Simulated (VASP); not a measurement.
An input for Quantum ESPRESSO's pw.x (written as the equivalent of a VASP run, and not itself run):

```
&CONTROL
  calculation = 'relax'
  pseudo_dir = './pseudo'
  outdir = './out'
  tprnfor = .true.
  tstress = .true.
  nstep = 30
  forc_conv_thr = 3.9e-05
/
&SYSTEM
  ibrav = 0
  nat = 2
  ntyp = 1
  ecutwfc = 72
  occupations = 'smearing'
  smearing = 'methfessel-paxton'
  degauss = 0.00735
  input_dft = 'pbe'
/
&ELECTRONS
  conv_thr = 7.3e-10
  electron_maxstep = 100
/
&IONS
/
ATOMIC_SPECIES
  Sn 118.710 Sn.upf
CELL_PARAMETERS angstrom
    -0.0000000    3.3262223    3.3262223
     3.3262223    0.0000000    3.3262223
     3.3262223    3.3262223    0.0000000
ATOMIC_POSITIONS crystal
  Sn   0.0000000  0.0000000  0.0000000
  Sn   0.2500000  0.2500000  0.2500000
K_POINTS automatic
  9 9 9 0 0 0
```

Q: Write the VASP files for the same calculation (PBE).

A: This is not unique; one that fits is 
**KPOINTS**
```
Automatic mesh
0
Gamma
9 9 9
0 0 0
```

POSCAR:
```
Sn
1.0
  0.0000000000   3.3262222738   3.3262222738
  3.3262222738   0.0000000000   3.3262222738
  3.3262222738   3.3262222738   0.0000000000
Sn
2
Cart
  0.0000000000   0.0000000000   0.0000000000
  1.6631111369   1.6631111369   1.6631111369
```

INCAR:
```
ALGO=Normal
EDIFF=1E-8
EDIFFG=-0.001
ENCUT=400
GGA=PE
IBRION=1
ISIF=2
ISMEAR=1
LASPH=.TRUE.
LCHARG=.FALSE.
LMAXMIX=4
LREAL=.FALSE.
LWAVE=.FALSE.
NELM=100
NSW=30
PREC=Accurate
SIGMA=0.1
SYSTEM=Sn
```

POTCAR, in this order: Sn_d (PBE.64 set). Program: vasp_std.

Limits of the translation: the potentials are each code's own (VASP's PAW set, PseudoDojo norm-conserving files in pw.x), so ENCUT and ecutwfc are chosen apart and not converted; conv_thr bounds pw.x's estimated SCF error, while EDIFF bounds the energy change between steps; forc_conv_thr acts on force components and is met together with etot_conv_thr.

The compound is Sn in the diamond structure, grey tin, stable below 13 °C. It was relaxed first, which changed the volume by +8 %. The start is the result of an earlier pass.
